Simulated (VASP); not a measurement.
Method: PBEsol GGA, VASP's PBE PAW potentials (set 64) (plane waves; VASP).

VASP ran on this input.

**KPOINTS**
```
kpoints
0
Gamma
 5 5 3
```

### INCAR
```
# general
SYSTEM   =  Mg3Sb2
PREC     =  Accurate
ENCUT    =  400
LREAL    =  .FALSE.
LASPH    =  .TRUE.

# electronic loop
EDIFF    =  1E-6
NELM     =  100
ALGO     =  Normal
LMAXMIX  =  4

# smearing
ISMEAR   =  0
SIGMA    =  0.05

# functional
GGA      =  PS

# ions
IBRION   =  2
NSW      =  60
ISIF     =  3
EDIFFG   =  -0.02

# output
LWAVE    =  .FALSE.
LCHARG   =  .FALSE.
```

### POSCAR
```
Mg3Sb2
1
    4.5427031375     0.0000000000    -0.0000000000
   -2.2713515687     3.9340961508     0.0000000000
    0.0000000000     0.0000000000     7.2286840980
Mg Sb
3 2
Direct
  0.0000000000   0.0000000000   0.0000000000
  0.3333330000   0.6666670000   0.6326887562
  0.6666670000   0.3333330000   0.3673112438
  0.3333330000   0.6666670000   0.2253436907
  0.6666670000   0.3333330000   0.7746563093
```

POTCAR, in this order: Mg Sb (PBE.64 set). Program: vasp_std.

What VASP printed:

### OSZICAR
```
       N       E                     dE             d eps       ncg     rms          rms(c)
DAV:   1     0.394793805226E+02    0.39479E+02   -0.44875E+03   288   0.809E+02
DAV:   2    -0.134549023305E+02   -0.52934E+02   -0.48376E+02   372   0.125E+02
DAV:   3    -0.166986540694E+02   -0.32438E+01   -0.31882E+01   368   0.332E+01
DAV:   4    -0.167510938359E+02   -0.52440E-01   -0.52382E-01   348   0.492E+00
DAV:   5    -0.167519730856E+02   -0.87925E-03   -0.87920E-03   344   0.738E-01    0.434E+00
DAV:   6    -0.162258231667E+02    0.52615E+00   -0.70593E-01   324   0.382E+00    0.266E+00
DAV:   7    -0.161048664186E+02    0.12096E+00   -0.48405E-01   344   0.324E+00    0.103E+00
DAV:   8    -0.161010105761E+02    0.38558E-02   -0.22548E-02   312   0.931E-01    0.489E-02
DAV:   9    -0.161009376353E+02    0.72941E-04   -0.79303E-04   348   0.200E-01    0.293E-02
DAV:  10    -0.161009503978E+02   -0.12762E-04   -0.57381E-05   324   0.510E-02    0.105E-02
DAV:  11    -0.161009549868E+02   -0.45890E-05   -0.99267E-06   336   0.191E-02    0.619E-03
DAV:  12    -0.161009545697E+02    0.41708E-06   -0.27618E-06   300   0.905E-03
   1 F= -.16100955E+02 E0= -.16100809E+02  d E =-.161010E+02
       N       E                     dE             d eps       ncg     rms          rms(c)
DAV:   1    -0.161033317683E+02   -0.23768E-02   -0.30687E-02   332   0.949E-01    0.914E-02
DAV:   2    -0.161028749463E+02    0.45682E-03   -0.98141E-04   324   0.211E-01    0.529E-02
DAV:   3    -0.161026473891E+02    0.22756E-03   -0.60555E-04   348   0.125E-01    0.839E-03
DAV:   4    -0.161026475997E+02   -0.21058E-06   -0.32745E-05   312   0.366E-02    0.470E-03
DAV:   5    -0.161026471662E+02    0.43348E-06   -0.15152E-06   224   0.791E-03
   2 F= -.16102647E+02 E0= -.16102368E+02  d E =-.169260E-02
       N       E                     dE             d eps       ncg     rms          rms(c)
DAV:   1    -0.161036218954E+02   -0.97430E-03   -0.22683E-02   332   0.816E-01    0.782E-02
DAV:   2    -0.161032913948E+02    0.33050E-03   -0.71596E-04   324   0.181E-01    0.449E-02
DAV:   3    -0.161031313320E+02    0.16006E-03   -0.41489E-04   348   0.103E-01    0.746E-03
DAV:   4    -0.161031309721E+02    0.35987E-06   -0.23089E-05   312   0.307E-02    0.390E-03
DAV:   5    -0.161031305977E+02    0.37444E-06   -0.12352E-06   208   0.704E-03
   3 F= -.16103131E+02 E0= -.16102712E+02  d E =-.217603E-02
       N       E                     dE             d eps       ncg     rms          rms(c)
DAV:   1    -0.161035882491E+02   -0.45728E-03   -0.73403E-03   312   0.499E-01    0.500E-02
DAV:   2    -0.161034434420E+02    0.14481E-03   -0.37260E-04   324   0.119E-01    0.308E-02
DAV:   3    -0.161034028469E+02    0.40595E-04   -0.13735E-04   328   0.551E-02    0.697E-03
DAV:   4    -0.161034018263E+02    0.10206E-05   -0.36506E-06   316   0.138E-02    0.640E-03
DAV:   5    -0.161034015546E+02    0.27171E-06   -0.95356E-07   176   0.591E-03
   4 F= -.16103402E+02 E0= -.16102953E+02  d E =-.270957E-03
       N       E                     dE             d eps       ncg     rms          rms(c)
DAV:   1    -0.161034585131E+02   -0.56687E-04   -0.10602E-03   308   0.189E-01    0.188E-02
DAV:   2    -0.161034378768E+02    0.20636E-04   -0.53053E-05   328   0.448E-02    0.115E-02
DAV:   3    -0.161034324333E+02    0.54435E-05   -0.19616E-05   332   0.208E-02    0.268E-03
DAV:   4    -0.161034324286E+02    0.47610E-08   -0.46698E-07   172   0.519E-03
   5 F= -.16103432E+02 E0= -.16102972E+02  d E =-.301831E-03
       N       E                     dE             d eps       ncg     rms          rms(c)
DAV:   1    -0.161035519737E+02   -0.11954E-03   -0.36718E-03   292   0.392E-01    0.124E-02
DAV:   2    -0.161035606080E+02   -0.86343E-05   -0.19796E-04   328   0.892E-02    0.870E-03
DAV:   3    -0.161035579679E+02    0.26401E-05   -0.95994E-06   344   0.194E-02    0.342E-03
DAV:   4    -0.161035576848E+02    0.28311E-06   -0.10133E-06   188   0.672E-03
   6 F= -.16103558E+02 E0= -.16103065E+02  d E =-.125256E-03
```

### OUTCAR
```
------------------------ aborting loop because EDIFF is reached ----------------------------------------
  FORCE on cell =-STRESS in cart. coord.  units (eV):
  Direction    XX          YY          ZZ          XY          YZ          ZX
  --------------------------------------------------------------------------------------
  Total        0.0138181      0.0138181      0.0104080      0.0000000      0.0000000     -0.0000000
  in kB        0.1714397      0.1714397      0.1291312      0.0000000      0.0000000     -0.0000000
  external PRESSURE =       0.1573368 kB  Pullay stress =       0.0000000 kB
  volume of cell :      129.14
      direct lattice vectors                 reciprocal lattice vectors
     4.559948405  0.000000000 -0.000000000     0.219300727  0.126613339  0.000000000
    -2.279974202  3.949030988 -0.000000000    -0.000000000  0.253226678  0.000000000
    -0.000000000 -0.000000000  7.171294971     0.000000000  0.000000000  0.139444829
 POSITION                                       TOTAL-FORCE (eV/Angst)
 -----------------------------------------------------------------------------------
      0.00000      0.00000      0.00000        -0.000000     -0.000000      0.000000
     -0.00000      2.63269      4.53830        -0.000000     -0.000000      0.009492
      2.27998      1.31634      2.63299         0.000000      0.000000     -0.009492
     -0.00000      2.63269      1.60714         0.000000      0.000000     -0.009211
      2.27998      1.31634      5.56416        -0.000000     -0.000000      0.009211
 -----------------------------------------------------------------------------------
    total drift:                                0.000000     -0.000000     -0.000000
  FREE ENERGIE OF THE ION-ELECTRON SYSTEM (eV)
  ---------------------------------------------------
  free  energy   TOTEN  =       -16.1035576848 eV

  energy  without entropy=      -16.1025716644  energy(sigma->0) =      -16.10306467

 reached required accuracy - stopping structural energy minimisation
```
(Selected blocks of OUTCAR.)

CONTCAR:
```
Mg3Sb2
   1.00000000000000
     4.5599484047425660    0.0000000000002184   -0.0000000000000000
    -2.2799742023209033    3.9490309884162462   -0.0000000000000000
    -0.0000000000000000   -0.0000000000000000    7.1712949706880487
  Mg              Sb
     3     2
Direct
     0.0000000000000000    0.0000000000000000    0.0000000000000000
     0.3333330000000032    0.6666669999999968    0.6328428567661438
     0.6666669999999968    0.3333330000000032    0.3671571432338560
     0.3333330000000032    0.6666669999999968    0.2241067330144886
     0.6666669999999968    0.3333330000000032    0.7758932669855114
```

**OUTCAR**
```
 val. band max:        4.5608968602   @ k =   0.0000   0.0000   0.0000

 cond. band min:       4.6317529753   @ k =   0.0000   0.4000   0.3333


 Fermi energy:         4.5756697439

 k-point     1 :       0.0000    0.0000    0.0000
  band No.  band energies     occupation
      1      -5.8963      2.00000
      2      -4.5871      2.00000
      3      -0.4893      2.00000
      4       3.3717      2.00000
      5       3.3718      2.00000
      6       4.1012      2.00000
      7       4.1012      2.00000
      8       4.5609      1.32394
      9       5.6285      0.00000
     10       5.6712      0.00000
     11       7.5181      0.00000
     12       7.5181      0.00000

 k-point     2 :       0.2000   -0.0000    0.0000
  band No.  band energies     occupation
      1      -5.6224      2.00000
      2      -4.4397      2.00000
      3      -0.1451      2.00000
      4       1.5906      2.00000
      5       2.4752      2.00000
      6       2.7816      2.00000
      7       4.0128      2.00000
      8       4.1088      2.00000
      9       5.8971      0.00000
     10       6.8315      0.00000
     11       7.4346      0.00000
     12       7.8312      0.00000

 k-point     3 :       0.4000    0.0000    0.0000
  band No.  band energies     occupation
      1      -4.9665      2.00000
      2      -4.2847      2.00000
      3      -0.0343      2.00000
      4       0.8287      2.00000
      5       0.9449      2.00000
      6       2.2179      2.00000
      7       2.7290      2.00000
      8       3.6694      2.00000
      9       4.9449      0.00000
     10       6.5161      0.00000
     11       6.7387      0.00000
     12       7.3559      0.00000

 k-point     4 :       0.2000    0.2000    0.0000
  band No.  band energies     occupation
      1      -5.1434      2.00000
      2      -4.2782      2.00000
      3       0.4623      2.00000
      4       0.8060      2.00000
      5       0.8497      2.00000
      6       2.1124      2.00000
...
```

Unless said otherwise, spin-orbit coupling is left out, though it shifts the bands of the heavy elements here.

The structure comes from a measured Mg3Sb2 entry (P-3m1) of the Crystallography Open Database, whose conditions weren't checked. This run relaxes it. Symmetry was kept, so distortions that lower it aren't found. The start is the result of an earlier pass.
